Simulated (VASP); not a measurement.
# RbMgF3 (001), MgF2 faces, 2 units: relaxation and electronic structure, part 2 of 3

How does RbMgF3 (001), MgF2 faces, 2 units behave as a surface?

VASP 6.6.1; PBE; plane waves and PAW (Mg, F, Rb_pv).

So far. Step 2 (Surface relaxation): The run ended after 20 ionic steps, 0.199 eV below its first step, once the forces on the free atoms met EDIFFG = -0.03.

## Step 3: Potential and states of the slab

A static run writes the electrostatic potential without exchange and correlation (LVHAR), which is flat in the vacuum and gives the level to count from. The dipole correction cancels the field that unlike faces would set up across the vacuum.

File INCAR:

```
SYSTEM = Rb2Mg3F8
PREC = Normal
ENCUT = 400
EDIFF = 1E-06
NELM = 120
ISMEAR = 0
SIGMA = 0.05
LREAL = Auto
ALGO = Fast
GGA = PE
NBANDS = 68
LORBIT = 11
LWAVE = .FALSE.
LCHARG = .TRUE.
LASPH = .TRUE.
IDIPOL = 3
LDIPOL = .TRUE.
DIPOL = 0.5 0.5 0.5
LVHAR = .TRUE.
LVACPOTAV = .TRUE.
LELF = .TRUE.
NEDOS = 1500
```

File POSCAR:

```
Rb2Mg3F8
1.0
    4.0600000000      0.0000000000      0.0000000000
    0.0000000000      4.0600000000      0.0000000000
    0.0000000000      0.0000000000     26.1200000000
Mg F Rb
3 8 2
Direct
    0.5000000000      0.5000000000      0.3427794399
    0.5000000000      0.5000000000      0.5000000000
    0.5000000000      0.5000000000      0.6572205601
    0.0000000000      0.5000000000      0.3370480313
    0.5000000000      0.0000000000      0.3370480313
    0.5000000000      0.5000000000      0.4201960781
    0.0000000000      0.5000000000      0.5000000000
    0.5000000000      0.0000000000      0.5000000000
    0.5000000000      0.5000000000      0.5798039219
    0.0000000000      0.5000000000      0.6629519687
    0.5000000000      0.0000000000      0.6629519687
    0.0000000000      0.0000000000      0.4177594627
    0.0000000000      0.0000000000      0.5822405373
```

File KPOINTS:

```
Automatic mesh
0
Gamma
6 6 1
0 0 0
```

PAW data sets: Mg, F and Rb_pv (PBE family, release 64).

Started as:

```
mpirun -np 4 vasp_std
```

Log:

```text
[banner, memory and clock lines left out]
running    4 mpi-ranks, on    1 nodes
 distrk:  each k-point on    4 cores,    1 groups
 distr:  one band on    1 cores,    4 groups

 POSCAR found type information on POSCAR MgF Rb
 POSCAR found :  3 types and      13 ions
 LDA part: xc-table for (Slater+PW92), standard interpolation
 POSCAR, INCAR and KPOINTS ok, starting setup
 FFT: planning ... GRIDC
 FFT: planning ... GRID_SOFT
 FFT: planning ... GRID
 WAVECAR not read
 entering main loop
       N       E                     dE             d eps       ncg     rms          rms(c)
DAV:   1     0.616102762961E+03    0.61610E+03   -0.28876E+04  1384   0.760E+02
DAV:   2    -0.553410524647E+01   -0.62164E+03   -0.59642E+03  1724   0.244E+02
DAV:   3    -0.688624082314E+02   -0.63328E+02   -0.62916E+02  1668   0.819E+01
DAV:   4    -0.696395235897E+02   -0.77712E+00   -0.77659E+00  1640   0.104E+01
DAV:   5    -0.696471885806E+02   -0.76650E-02   -0.76645E-02  1740   0.970E-01    0.148E+01
RMM:   6    -0.631949826772E+02    0.64522E+01   -0.17178E+01  1662   0.129E+01    0.650E+00
RMM:   7    -0.630666327673E+02    0.12835E+00   -0.86293E-01  1815   0.262E+00    0.489E+00
RMM:   8    -0.629240534168E+02    0.14258E+00   -0.46548E-01  1725   0.307E+00    0.142E+00
RMM:   9    -0.628923831893E+02    0.31670E-01   -0.81781E-02  1882   0.915E-01    0.319E-01
RMM:  10    -0.628793767803E+02    0.13006E-01   -0.37444E-02  1775   0.545E-01    0.336E-01
RMM:  11    -0.628766294903E+02    0.27473E-02   -0.48957E-03  1807   0.211E-01    0.109E-01
RMM:  12    -0.628771494005E+02   -0.51991E-03   -0.44117E-03  1834   0.203E-01    0.111E-01
RMM:  13    -0.628780070248E+02   -0.85762E-03   -0.28893E-03  1931   0.141E-01    0.580E-02
RMM:  14    -0.628790517121E+02   -0.10447E-02   -0.97817E-04  1927   0.970E-02    0.525E-02
RMM:  15    -0.628795797228E+02   -0.52801E-03   -0.14365E-04  1940   0.331E-02    0.160E-02
RMM:  16    -0.628799803190E+02   -0.40060E-03   -0.14840E-04  1937   0.376E-02    0.269E-02
RMM:  17    -0.628800671443E+02   -0.86825E-04   -0.70485E-05  1924   0.265E-02    0.572E-03
RMM:  18    -0.628800861482E+02   -0.19004E-04   -0.46858E-06  1794   0.667E-03    0.203E-03
RMM:  19    -0.628801333289E+02   -0.47181E-04   -0.23592E-06  1620   0.415E-03    0.247E-03
RMM:  20    -0.628801508332E+02   -0.17504E-04   -0.74543E-07  1552   0.246E-03    0.120E-03
RMM:  21    -0.628801661596E+02   -0.15326E-04   -0.42457E-07  1499   0.209E-03    0.111E-03
RMM:  22    -0.628801703622E+02   -0.42025E-05   -0.10648E-07  1458   0.119E-03    0.146E-04
RMM:  23    -0.628801712554E+02   -0.89323E-06   -0.24886E-09  1139   0.463E-04
|                                                                             |
|           W    W    AA    RRRRR   N    N  II  N    N   GGGG   !!!           |
|           W    W   A  A   R    R  NN   N  II  NN   N  G    G  !!!           |
|           W    W  A    A  R    R  N N  N  II  N N  N  G       !!!           |
|           W WW W  AAAAAA  RRRRR   N  N N  II  N  N N  G  GGG   !            |
|           WW  WW  A    A  R   R   N   NN  II  N   NN  G    G                |
|           W    W  A    A  R    R  N    N  II  N    N   GGGG   !!!           |
|                                                                             |
|     Did not find any points to average over, which means that no vacuum     |
|     field-free region was found. Please increase the size of  your cell     |
|     in the dimension of the dipole correction to obtain accurate            |
|     workfunction values.                                                    |
|                                                                             |

   1 F= -.62880171E+02 E0= -.62880171E+02  d E =-.203374E-12
```

It took 23 s on 4 MPI ranks of Intel Xeon 6975P-C (Granite Rapids), shared host; peak memory 0.65 GiB.

From OUTCAR (step 3):

```text
The static configuration has the point symmetry D_4h.

 Found     10 irreducible k-points:

   k-points           NKPTS =     10   k-points in BZ     NKDIM =     10   number of bands    NBANDS=     68

   NELECT =      76.0000    total number of electrons

 E-fermi :  -5.1769

 k-point     1 :       0.0000    0.0000    0.0000
  band No.  band energies     occupation
    ...
     34      -6.1568      2.00000
     35      -5.8860      2.00000
     36      -5.8860      2.00000
     37      -5.8807      2.00000
     38      -5.8807      2.00000
     39       0.5069      0.00000
     40       0.6709      0.00000
     41       1.7694      0.00000
     42       2.1686      0.00000
     43       2.4036      0.00000
    ...

 k-point     2 :       0.1667    0.0000    0.0000
  band No.  band energies     occupation
    ...
     34      -6.1693      2.00000
     35      -6.0037      2.00000
     36      -5.9742      2.00000
     37      -5.9637      2.00000
     38      -5.9555      2.00000
     39       0.8734      0.00000
     40       0.9770      0.00000
     41       2.0932      0.00000
     42       2.4446      0.00000
     43       2.6917      0.00000
    ...

  Total      -10.6970077    -10.6970077     -9.0255169      0.0000000      0.0000000      0.0000000
  in kB      -39.8059185    -39.8059185    -33.5859337      0.0000000      0.0000000      0.0000000
  external PRESSURE =     -37.7325902 kB  Pullay stress =       0.0000000 kB

 POSITION                                       TOTAL-FORCE (eV/Angst)
 -----------------------------------------------------------------------------------
      2.03000      2.03000      8.95340        -0.000000      0.000000      0.000515
      2.03000      2.03000     13.06000         0.000000     -0.000000      0.000000
      2.03000      2.03000     17.16660         0.000000      0.000000     -0.000515
      0.00000      2.03000      8.80369         0.000000     -0.000000      0.001183
      2.03000      0.00000      8.80369         0.000000     -0.000000      0.001183
      2.03000      2.03000     10.97552         0.000000     -0.000000      0.003595
      0.00000      2.03000     13.06000         0.000000     -0.000000      0.000000
      2.03000      0.00000     13.06000         0.000000     -0.000000      0.000000
      2.03000      2.03000     15.14448        -0.000000      0.000000     -0.003595
      0.00000      2.03000     17.31631         0.000000      0.000000     -0.001183
      2.03000      0.00000     17.31631         0.000000      0.000000     -0.001183
      0.00000      0.00000     10.91188         0.000000      0.000000     -0.021724
      0.00000      0.00000     15.20812         0.000000      0.000000      0.021724
 -----------------------------------------------------------------------------------
    total drift:                                0.000000     -0.000000      0.000000

  FREE ENERGIE OF THE ION-ELECTRON SYSTEM (eV)
  ---------------------------------------------------
  free  energy   TOTEN  =       -62.8801712554 eV

  energy  without entropy=      -62.8801712554  energy(sigma->0) =      -62.88017126

 vacuum level on the upper side and lower side of the slab         2.064         2.064

 total charge
# of ion       s       p       d       tot
------------------------------------------
    1        0.111   0.126   0.058   0.295
    2        0.113   0.136   0.064   0.314
    3        0.111   0.126   0.058   0.295
    4        1.764   4.403   0.000   6.167
    5        1.764   4.403   0.000   6.167
    6        1.766   4.416   0.000   6.181
    7        1.765   4.417   0.000   6.182
    8        1.765   4.417   0.000   6.182
    9        1.766   4.416   0.000   6.181
   10        1.764   4.403   0.000   6.167
   11        1.764   4.403   0.000   6.167
   12        0.061   6.067   0.094   6.223
   13        0.061   6.067   0.094   6.223
--------------------------------------------------
tot         14.575  47.800   0.369  62.744

[... 7 parts as in an earlier step ...]

[... 6 further parts left out ...]
```

Numbers from this step:

```
electronic cycles                                 : 23
Fermi energy                                      : -5.177 eV
vacuum levels                                     : 2.079, 2.079 eV
ionisation potentials of the upper and lower face : 7.494, 7.494 eV
electron affinities of the upper and lower face   : 1.572, 1.572 eV
gap on the k-mesh                                 : 5.922 eV
least direct gap on the k-mesh                    : 6.388 eV
```

The density of states has structure finer than the step of the table below, so its rows give means over 1 eV, whole bins alone (the curve runs from -12.0 to 13.8 eV). Peaks (eV: height): total -6.9: 34.4, -1.3: 25.9, -0.7: 36.1, 12.3: 23.3; Mg s 8.1: 0.496, 9.6: 0.678, 13.4: 0.849, 13.6: 0.708; Mg p -2.2: 0.528, 10.0: 0.322, 10.9: 0.285, 12.1: 0.346; F s 9.3: 0.259, 9.6: 0.546, 10.0: 0.392, 10.3: 0.294; F p -2.2: 14.2, -1.3: 19.2, -0.7: 28.1, -0.4: 11.8.

Means over bins of 0.108 eV. Table of density of states by energy, zero at the valence-band top; means over each step; 7 of 8 lines; values in states/eV/cell:

| energy (eV) | total | Mg s | Mg p | F s | F p | Rb s | Rb p |
| --- | --- | --- | --- | --- | --- | --- | --- |
| -8 | 1.7e-4 | 0 | 0 | 0 | 0 | 0 | 1.5e-4 |
| -7 | 12.0 | 7.9e-4 | 0.00265 | 0.0386 | 0.213 | 8.9e-4 | 11.4 |
| -6 | 5.9e-4 | 0 | 0 | 0 | 0 | 0 | 5.8e-4 |
| -5 | 0 | 0 | 0 | 0 | 0 | 0 | 0 |
| -4 | 1.14 | 0.0774 | 0.00897 | 0.00303 | 0.705 | 1.7e-4 | 1.1e-4 |
| -3 | 5.26 | 0.183 | 0.102 | 0.0109 | 3.45 | 0.00381 | 0.0444 |
| -2 | 15.6 | 0.0381 | 0.212 | 0.0137 | 11.0 | 0.0951 | 0.318 |
| -1 | 23.0 | 0.00758 | 0.0251 | 0.0107 | 17.5 | 0.0166 | 0.341 |
| 0 | 2.97 | 2.2e-4 | 0.00174 | 0.00139 | 2.37 | 5.3e-4 | 0.0147 |
| 1 | 0 | 0 | 0 | 0 | 0 | 0 | 0 |
| 2 | 0 | 0 | 0 | 0 | 0 | 0 | 0 |
| 3 | 0 | 0 | 0 | 0 | 0 | 0 | 0 |
| 4 | 0 | 0 | 0 | 0 | 0 | 0 | 0 |
| 5 | 0 | 0 | 0 | 0 | 0 | 0 | 0 |
| 6 | 0.556 | 0.0466 | 0.00441 | 0.0288 | 0.0179 | 0.0268 | 0.00609 |
| 7 | 1.79 | 0.112 | 0.0243 | 0.0629 | 0.0970 | 0.0502 | 0.0253 |
| 8 | 2.78 | 0.141 | 0.0370 | 0.0761 | 0.135 | 0.108 | 0.0506 |
| 9 | 4.66 | 0.178 | 0.0688 | 0.133 | 0.234 | 0.238 | 0.151 |
| 10 | 9.37 | 0.229 | 0.167 | 0.261 | 0.524 | 0.272 | 0.392 |
| 11 | 9.21 | 0.0745 | 0.185 | 0.146 | 0.562 | 0.164 | 0.397 |
| 12 | 13.4 | 0.135 | 0.178 | 0.0584 | 0.952 | 0.389 | 0.464 |
| 13 | 6.88 | 0.238 | 0.0727 | 0.0291 | 0.393 | 0.575 | 0.339 |

The planar average of the electrostatic potential oscillates, so the rows of the table below give means over windows of 1.43 Å about each position, cut where the curve ends. Its maxima inside the range that stand out by 2 % of the span (Å: eV): 10.3: 5.04, 11.7: 5.19, 14.4: 5.19, 15.8: 5.04. Its minima: 8.9: -4.44, 11.0: 2.22, 13.1: -5.03, 15.1: 2.22, 17.2: -4.44.

Zero at the Fermi level. Table of planar average of the electrostatic potential by height; means over each step:

| height (Å) | planar average of the electrostatic potential (eV) |
| --- | --- |
| 0.71 | 7.26 |
| 2.15 | 7.26 |
| 3.58 | 7.26 |
| 5.01 | 7.25 |
| 6.44 | 7.24 |
| 7.87 | 5.00 |
| 9.30 | 0.0704 |
| 10.73 | 3.61 |
| 12.16 | 2.96 |
| 13.59 | 0.401 |
| 15.02 | 3.63 |
| 16.45 | 2.41 |
| 17.88 | 2.07 |
| 19.31 | 7.20 |
| 20.74 | 7.25 |
| 22.17 | 7.26 |
| 23.60 | 7.26 |
| 25.03 | 7.26 |

Density of states in the PAW spheres, an atom over height of the layer and energy from the Fermi level.

Ten even steps from '0' (0.00 states/eV) to '9' (3.71 states/eV), each cell a mean:
```
000000000
000000000
000000000
100000001
300000003
700111007
900333009
400454004
400747004
200525002
200535002
300525003
200323002
000111000
000101000
100202001
000101000
000000000
000000000
000000000
000000000
000000000
```
Columns: height of the layer (Å) from 8.8 to 17.3 (not evenly spaced); rows upwards: energy from the Fermi level (eV) from -4.9 to 0.5.

ELF in the ca plane at fractional y = 0.500, with atoms of Mg and F within 0.2 Å of it. It is the smooth field of the valence electrons, not physical close to the nuclei.

Ten even steps from '0' (0.00) to '9' (0.81), each cell a mean:
```
00000000000000000046998984000016998972000027
00000000000000000135799951011003799840011004
00000000000000000034567520256410367411355301
00000000000000000012352102799951012014899830
00000000000000000003000016998994000038989972
00000000000000000000000017987995100048978983
00000000000000000001260004899972000016999951
00000000000000000023565311478730144202687510
00000000000000000054689740023201689620123102
00000000000000000036999972000004999961000016
00000000000000000147997985000036987984000047
```
Columns run along c (16.0 Å, from fractional 0.03 to 0.65 of the cell), rows up along a (4.1 Å). Atoms in or near the plane, at fractional coordinates: Mg at (0.34, 0.50), Mg at (0.50, 0.50), F at (0.34, 0.00), F at (0.42, 0.50), F at (0.50, 0.00), F at (0.58, 0.50).

Valence density in the ca plane at fractional y = 0.500, with atoms of Mg and F within 0.2 Å of it. It is the smooth field of the valence electrons, not physical close to the nuclei.

Values in units of 1e0 e/Å³, 6 rows by 16 columns, each cell a mean:
```
0.0 0.0 0.0 2.6 1.9 0.0 0.0 1.2 3.3 0.1 0.0 0.4 3.9 0.3 0.0 0.0
0.0 0.0 0.0 0.2 0.2 0.2 0.3 0.1 0.2 0.2 0.4 0.1 0.2 0.0 0.0 0.0
0.0 0.0 0.0 0.0 0.1 2.6 4.5 0.1 0.0 1.3 5.7 0.2 0.0 0.0 0.0 0.0
0.0 0.0 0.0 0.0 0.1 1.7 2.9 0.1 0.0 0.9 3.7 0.2 0.0 0.0 0.0 0.0
0.0 0.0 0.0 0.4 0.3 0.1 0.1 0.2 0.5 0.1 0.2 0.1 0.5 0.1 0.0 0.0
0.0 0.0 0.1 4.1 2.9 0.0 0.0 1.9 5.2 0.1 0.0 0.5 6.2 0.4 0.0 0.0
```
Columns run along c (16.0 Å, from fractional 0.19 to 0.81 of the cell), rows up along a (4.1 Å). Atoms in or near the plane, at fractional coordinates: Mg at (0.34, 0.50), Mg at (0.50, 0.50), Mg at (0.66, 0.50), F at (0.34, 0.00), F at (0.42, 0.50), F at (0.50, 0.00), F at (0.58, 0.50), F at (0.66, 0.00).

Electrostatic potential energy in the ca plane at fractional y = 0.500, with atoms of Mg and F within 0.2 Å of it. With pseudopotentials it is smooth inside the atoms' cores, unlike the true potential.

Ten even steps from '0' (-49 eV) to '9' (2 eV), each cell a mean:
```
99999999999999999999820399999999700599999999
99999999999999999999987899999999977899999999
99999999999999999999988889999999888899999999
99999999999999999999865678986898766789977997
99999999999999999998754468810388544578501686
99999999999999999998644458700287544578300586
99999999999999999998755568853698655689734887
99999999999999999999877789999999877889999998
99999999999999999999988899999999988999999999
99999999999999999999952699999999833799999999
99999999999999999999700289999999600499999999
```
Columns run along c (16.0 Å, from fractional 0.03 to 0.65 of the cell; values clipped at the 3rd and 97th percentile), rows up along a (4.1 Å). Atoms in or near the plane, at fractional coordinates: Mg at (0.34, 0.50), Mg at (0.50, 0.50), F at (0.34, 0.00), F at (0.42, 0.50), F at (0.50, 0.00), F at (0.58, 0.50).

The map of layer states is cut here 0.5 eV above the Fermi level, so it leaves out the states above that, and it starts at -5 eV, leaving out a taller peak below that would set the scale.

The vacuum level lies 7.49 eV above the highest filled level at the upper face; both faces agree, as the slab has next to no dipole.

The program found no field-free point at its default tolerance, and its printed vacuum level lies off the flat part of the planar average, by -0.01 eV at the upper face; the levels here are read from the flat part.

[end of part 2 of 3]

[Lines on the potential files, build, host, timing and source positions are cut from VASP's logs without a mark.]

[Logs are printed without paths, hosts, clocks, repeated set-up lines and the standing remarks that a program may print on its own settings, such as how far it seeks lower states.]

[Hosts, paths, dates, database ids (printed as entryN), source tags and the programs' standing remarks are cut or masked in the printed files.]

[In band tables of VASP the shares of atoms and orbitals are scaled to a sum of 1 inside the atoms' spheres.]

[Runs that stopped without an error message from VASP are left out.]
